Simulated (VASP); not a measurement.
Calculation: rev-vdW-DF2, VASP's PBE PAW potentials (set 64) (plane waves; VASP 6.6.1).

Input for VASP

File KPOINTS:
```
Regular mesh
0
Gamma
  8 8 8
```

**INCAR**
```
SYSTEM = ZnS
PREC = Accurate
ENCUT = 520
EDIFF = 1E-6
NELM = 100
ALGO = Normal
LREAL = .FALSE.
LASPH = .TRUE.
ISMEAR = 0
SIGMA = 0.05
GGA = MK
PARAM1 = 0.1234568
PARAM2 = 0.7114
ZAB_VDW = -1.8867
LUSE_VDW = .TRUE.
AGGAC = 0.0
LMAXMIX = 4
LWAVE = .FALSE.
LCHARG = .FALSE.
IBRION = 2
ISIF = 3
NSW = 60
EDIFFG = -0.01
```

File POSCAR:
```
ZnS
1
    0.0000000000     2.7050000000     2.7050000000
    2.7050000000     0.0000000000     2.7050000000
    2.7050000000     2.7050000000     0.0000000000
Zn S
1 1
Direct
  0.0000000000   0.0000000000   0.0000000000
  0.2500000000   0.2500000000   0.2500000000
```

POTCAR, in this order: Zn S (PBE.64 set). Program: vasp_std.

Output

File OSZICAR:
```
       N       E                     dE             d eps       ncg     rms          rms(c)
DAV:   1     0.932462200417E+02    0.93246E+02   -0.94817E+03   754   0.168E+03
DAV:   2     0.298803973261E+01   -0.90258E+02   -0.86390E+02   809   0.283E+02
DAV:   3    -0.318325889625E+01   -0.61713E+01   -0.61446E+01   949   0.750E+01
DAV:   4    -0.325832831473E+01   -0.75069E-01   -0.75049E-01   824   0.875E+00
DAV:   5    -0.325946927160E+01   -0.11410E-02   -0.11409E-02   944   0.108E+00    0.683E+00
DAV:   6    -0.286107844017E+01    0.39839E+00   -0.95305E-01  1112   0.360E+01    0.524E+00
DAV:   7    -0.284694860110E+01    0.14130E-01   -0.31083E-01   784   0.558E+00    0.273E+00
DAV:   8    -0.284551061318E+01    0.14380E-02   -0.46100E-03   869   0.717E-01    0.799E-01
DAV:   9    -0.284543987624E+01    0.70737E-04   -0.84424E-04   814   0.305E-01    0.101E-01
DAV:  10    -0.284548916790E+01   -0.49292E-04   -0.65809E-05   834   0.923E-02    0.356E-02
DAV:  11    -0.284549780610E+01   -0.86382E-05   -0.13009E-05   809   0.437E-02    0.422E-03
DAV:  12    -0.284549791366E+01   -0.10756E-06   -0.45898E-07   597   0.648E-03
   1 F= -.28454979E+01 E0= -.28454979E+01  d E =-.284550E+01
```

### OUTCAR
```
------------------------ aborting loop because EDIFF is reached ----------------------------------------
  FORCE on cell =-STRESS in cart. coord.  units (eV):
  Direction    XX          YY          ZZ          XY          YZ          ZX
  --------------------------------------------------------------------------------------
  Total        0.0166960      0.0166960      0.0166960     -0.0000000      0.0000000      0.0000000
  in kB        0.6757592      0.6757592      0.6757592     -0.0000000      0.0000000      0.0000000
  external PRESSURE =       0.6757592 kB  Pullay stress =       0.0000000 kB
  volume of cell :       39.59
      direct lattice vectors                 reciprocal lattice vectors
     0.000000000  2.705000000  2.705000000    -0.184842884  0.184842884  0.184842884
     2.705000000  0.000000000  2.705000000     0.184842884 -0.184842884  0.184842884
     2.705000000  2.705000000  0.000000000     0.184842884  0.184842884 -0.184842884
  FREE ENERGIE OF THE ION-ELECTRON SYSTEM (eV)
  ---------------------------------------------------
  free  energy   TOTEN  =        -2.8454979137 eV

  energy  without entropy=       -2.8454979137  energy(sigma->0) =       -2.84549791

 reached required accuracy - stopping structural energy minimisation
```
(Selected blocks of OUTCAR.)

OUTCAR:
```
 val. band max:        1.9773247616   @ k =   0.0000   0.0000   0.0000

 cond. band min:       3.9678853948   @ k =   0.0000   0.0000   0.0000


 Fermi energy:         2.1951318324

 k-point     1 :       0.0000    0.0000    0.0000
  band No.  band energies     occupation
      1     -11.1236      2.00000
      2      -4.4247      2.00000
      3      -4.4247      2.00000
      4      -4.4247      2.00000
      5      -3.9444      2.00000
      6      -3.9444      2.00000
      7       1.9773      2.00000
      8       1.9773      2.00000
      9       1.9773      2.00000
     10       3.9679      0.00000
     11       8.3481      0.00000
     12       8.3481      0.00000
     13       8.3481      0.00000

 k-point     2 :       0.1250    0.0000    0.0000
  band No.  band energies     occupation
      1     -11.0067      2.00000
      2      -4.4227      2.00000
      3      -4.4041      2.00000
      4      -4.4041      2.00000
      5      -3.9460      2.00000
      6      -3.9460      2.00000
      7       0.8439      2.00000
      8       1.8307      2.00000
      9       1.8307      2.00000
     10       4.8065      0.00000
     11       8.2374      0.00000
     12       8.6001      0.00000
     13       8.6001      0.00000

 k-point     3 :       0.2500    0.0000    0.0000
  band No.  band energies     occupation
      1     -10.7012      2.00000
      2      -4.3733      2.00000
      3      -4.3590      2.00000
      4      -4.3590      2.00000
      5      -3.9429      2.00000
      6      -3.9429      2.00000
      7      -0.8779      2.00000
      8       1.5115      2.00000
      9       1.5115      2.00000
     10       5.3601      0.00000
     11       8.8407      0.00000
     12       8.9665      0.00000
     13       8.9665      0.00000

 k-point     4 :       0.3750    0.0000    0.0000
  band No.  band energies     occupation
      1     -10.3542      2.00000
      2      -4.3236      2.00000
      3      -4.3236      2.00000
...
```

The compound is ZnS in the zinc blende structure. The relaxation of the cell met its stopping criterion at the first step, so the cell printed is the starting one, with a small pressure left.
